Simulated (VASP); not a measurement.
# Sr: drag along a line

Sr, slab, 13 atoms in the cell. PBE, constrained relaxations along a path; PAW potentials Sr_sv (PBE set).

Path: drag along a line, Sr hops from a hollow site to the next hollow site of Sr(100).

## Input

INCAR:
```
SYSTEM = Sr
PREC = Normal
ENCUT = 250
EDIFF = 1E-6
ISMEAR = 1
SIGMA = 0.1
LREAL = .FALSE.
LASPH = .TRUE.
NELM = 100
ALGO = Normal
LWAVE = .FALSE.
LCHARG = .FALSE.
IBRION = 2
NSW = 60
ISIF = 2
EDIFFG = -0.03
POTIM = 0.5
KPAR = 2
```

KPOINTS:
```
k-points
0
Gamma
  2 2 1
```

POSCAR.step1:
```
Sr
1.0
    8.6050652630      0.0000000000      0.0000000000
    0.0000000000      8.6050652630      0.0000000000
    0.0000000000      0.0000000000     21.2547000000
Sr
13
Selective dynamics
Direct
    0.0000000000      0.0000000000      0.2822905052  F F F
    0.5000000000      0.0000000000      0.2822905052  F F F
    0.0000000000      0.5000000000      0.2822905052  F F F
    0.5000000000      0.5000000000      0.2822905052  F F F
    0.2500000000      0.2500000000      0.4254282582  T T T
    0.7500000000      0.2500000000      0.4254282582  T T T
    0.2500000000      0.7500000000      0.4254282582  T T T
    0.7500000000      0.7500000000      0.4254282582  T T T
    0.0000000000      0.0000000000      0.5685660113  T T T
    0.5000000000      0.0000000000      0.5685660113  T T T
    0.0000000000      0.5000000000      0.5685660113  T T T
    0.5000000000      0.5000000000      0.5685660113  T T T
    0.2500000000      0.2500000000      0.6774075247  F T T
```

POSCAR.step2:
```
Sr
1.0
    8.6050652630      0.0000000000      0.0000000000
    0.0000000000      8.6050652630      0.0000000000
    0.0000000000      0.0000000000     21.2547000000
Sr
13
Selective dynamics
Direct
    0.0000000000      0.0000000000      0.2822905052  F F F
    0.5000000000      0.0000000000      0.2822905052  F F F
    0.0000000000      0.5000000000      0.2822905052  F F F
    0.5000000000      0.5000000000      0.2822905052  F F F
    0.2500000000      0.2500000000      0.4254282582  T T T
    0.7500000000      0.2500000000      0.4254282582  T T T
    0.2500000000      0.7500000000      0.4254282582  T T T
    0.7500000000      0.7500000000      0.4254282582  T T T
    0.0000000000      0.0000000000      0.5685660113  T T T
    0.5000000000      0.0000000000      0.5685660113  T T T
    0.0000000000      0.5000000000      0.5685660113  T T T
    0.5000000000      0.5000000000      0.5685660113  T T T
    0.1500000000      0.2500000000      0.6774075247  F T T
```

POSCAR.step3:
```
Sr
1.0
    8.6050652630      0.0000000000      0.0000000000
    0.0000000000      8.6050652630      0.0000000000
    0.0000000000      0.0000000000     21.2547000000
Sr
13
Selective dynamics
Direct
    0.0000000000      0.0000000000      0.2822905052  F F F
    0.5000000000      0.0000000000      0.2822905052  F F F
    0.0000000000      0.5000000000      0.2822905052  F F F
    0.5000000000      0.5000000000      0.2822905052  F F F
    0.2500000000      0.2500000000      0.4254282582  T T T
    0.7500000000      0.2500000000      0.4254282582  T T T
    0.2500000000      0.7500000000      0.4254282582  T T T
    0.7500000000      0.7500000000      0.4254282582  T T T
    0.0000000000      0.0000000000      0.5685660113  T T T
    0.5000000000      0.0000000000      0.5685660113  T T T
    0.0000000000      0.5000000000      0.5685660113  T T T
    0.5000000000      0.5000000000      0.5685660113  T T T
    0.0750000000      0.2500000000      0.6774075247  F T T
```

POSCAR.step4:
```
Sr
1.0
    8.6050652630      0.0000000000      0.0000000000
    0.0000000000      8.6050652630      0.0000000000
    0.0000000000      0.0000000000     21.2547000000
Sr
13
Selective dynamics
Direct
    0.0000000000      0.0000000000      0.2822905052  F F F
    0.5000000000      0.0000000000      0.2822905052  F F F
    0.0000000000      0.5000000000      0.2822905052  F F F
    0.5000000000      0.5000000000      0.2822905052  F F F
    0.2500000000      0.2500000000      0.4254282582  T T T
    0.7500000000      0.2500000000      0.4254282582  T T T
    0.2500000000      0.7500000000      0.4254282582  T T T
    0.7500000000      0.7500000000      0.4254282582  T T T
    0.0000000000      0.0000000000      0.5685660113  T T T
    0.5000000000      0.0000000000      0.5685660113  T T T
    0.0000000000      0.5000000000      0.5685660113  T T T
    0.5000000000      0.5000000000      0.5685660113  T T T
    0.0000000000      0.2500000000      0.6774075247  F T T
```

POSCAR.step5:
```
Sr
1.0
    8.6050652630      0.0000000000      0.0000000000
    0.0000000000      8.6050652630      0.0000000000
    0.0000000000      0.0000000000     21.2547000000
Sr
13
Selective dynamics
Direct
    0.0000000000      0.0000000000      0.2822905052  F F F
    0.5000000000      0.0000000000      0.2822905052  F F F
    0.0000000000      0.5000000000      0.2822905052  F F F
    0.5000000000      0.5000000000      0.2822905052  F F F
    0.2500000000      0.2500000000      0.4254282582  T T T
    0.7500000000      0.2500000000      0.4254282582  T T T
    0.2500000000      0.7500000000      0.4254282582  T T T
    0.7500000000      0.7500000000      0.4254282582  T T T
    0.0000000000      0.0000000000      0.5685660113  T T T
    0.5000000000      0.0000000000      0.5685660113  T T T
    0.0000000000      0.5000000000      0.5685660113  T T T
    0.5000000000      0.5000000000      0.5685660113  T T T
   -0.0750000000      0.2500000000      0.6774075247  F T T
```

POSCAR.step6:
```
Sr
1.0
    8.6050652630      0.0000000000      0.0000000000
    0.0000000000      8.6050652630      0.0000000000
    0.0000000000      0.0000000000     21.2547000000
Sr
13
Selective dynamics
Direct
    0.0000000000      0.0000000000      0.2822905052  F F F
    0.5000000000      0.0000000000      0.2822905052  F F F
    0.0000000000      0.5000000000      0.2822905052  F F F
    0.5000000000      0.5000000000      0.2822905052  F F F
    0.2500000000      0.2500000000      0.4254282582  T T T
    0.7500000000      0.2500000000      0.4254282582  T T T
    0.2500000000      0.7500000000      0.4254282582  T T T
    0.7500000000      0.7500000000      0.4254282582  T T T
    0.0000000000      0.0000000000      0.5685660113  T T T
    0.5000000000      0.0000000000      0.5685660113  T T T
    0.0000000000      0.5000000000      0.5685660113  T T T
    0.5000000000      0.5000000000      0.5685660113  T T T
   -0.1500000000      0.2500000000      0.6774075247  F T T
```

POSCAR.step7:
```
Sr
1.0
    8.6050652630      0.0000000000      0.0000000000
    0.0000000000      8.6050652630      0.0000000000
    0.0000000000      0.0000000000     21.2547000000
Sr
13
Selective dynamics
Direct
    0.0000000000      0.0000000000      0.2822905052  F F F
    0.5000000000      0.0000000000      0.2822905052  F F F
    0.0000000000      0.5000000000      0.2822905052  F F F
    0.5000000000      0.5000000000      0.2822905052  F F F
    0.2500000000      0.2500000000      0.4254282582  T T T
    0.7500000000      0.2500000000      0.4254282582  T T T
    0.2500000000      0.7500000000      0.4254282582  T T T
    0.7500000000      0.7500000000      0.4254282582  T T T
    0.0000000000      0.0000000000      0.5685660113  T T T
    0.5000000000      0.0000000000      0.5685660113  T T T
    0.0000000000      0.5000000000      0.5685660113  T T T
    0.5000000000      0.5000000000      0.5685660113  T T T
   -0.2500000000      0.2500000000      0.6774075247  F T T
```

Commands (each step's output is kept before the next begins):
```
cat potpaw_PBE.64/Sr_sv/POTCAR > POTCAR
cp POSCAR.step1 POSCAR
mpirun -np 4 vasp_std > vasp.out
cp POSCAR.step2 POSCAR
mpirun -np 4 vasp_std > vasp.out
cp POSCAR.step3 POSCAR
mpirun -np 4 vasp_std > vasp.out
cp POSCAR.step4 POSCAR
mpirun -np 4 vasp_std > vasp.out
cp POSCAR.step5 POSCAR
mpirun -np 4 vasp_std > vasp.out
cp POSCAR.step6 POSCAR
mpirun -np 4 vasp_std > vasp.out
cp POSCAR.step7 POSCAR
mpirun -np 4 vasp_std > vasp.out
```

## Result

- Barrier (eV): 0.253
- Ionic steps, all stages: 84
- Electronic steps, all stages: 1040

Energy along the pull:

| Share of the way | Energy above the start (eV) |
|---|---|
| 0 | 0.000 |
| 0.2 | 0.086 |
| 0.35 | 0.202 |
| 0.5 | 0.253 |
| 0.65 | 0.202 |
| 0.8 | 0.086 |
| 1 | -0.000 |

The slab is face-centred cubic Sr(100), in-plane cell 8.61 × 8.61 Å, with 2 × 2 k points.

Limits: the adatom repeats in each 2 x 2 surface cell, and the slab has three layers.

VASP 6.6.1 took 3305 s on 4 cores (Intel Xeon Platinum 8488C (Sapphire Rapids)), a shared host.
